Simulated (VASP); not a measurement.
Be2C (antifluorite) relaxed at rising pressure, in one space group throughout; other phases were not tried. The pressures are those reached. Method: PBE GGA, VASP's PBE PAW potentials (set 64) (plane waves; VASP).

```
P (GPa)  V (Å³/atom)  k-mesh
-------  -----------  ------
0.15           6.761   9×9×9
5.03           6.606   9×9×9
10.03          6.462   9×9×9
20.04          6.211   9×9×9
30.03          5.996   9×9×9
```

**Question.** Fit an equation of state and predict the volume at 44.99 GPa.

**Answer.** Least squares on the third-order Birch-Murnaghan form, P = (3B0/2)(y⁷ − y⁵)[1 + (3/4)(B′ − 4)(y² − 1)] with y = (V0/V)^(1/3), gives V0 = 6.766 Å³/atom, B0 = 202 GPa and B′ = 3.5, and so 5.724 Å³/atom. The run gave 5.726 Å³/atom, +0.0 % from the fit.

Pressures at which the relaxation failed are left out.

The compound is Be2C in the antifluorite structure.
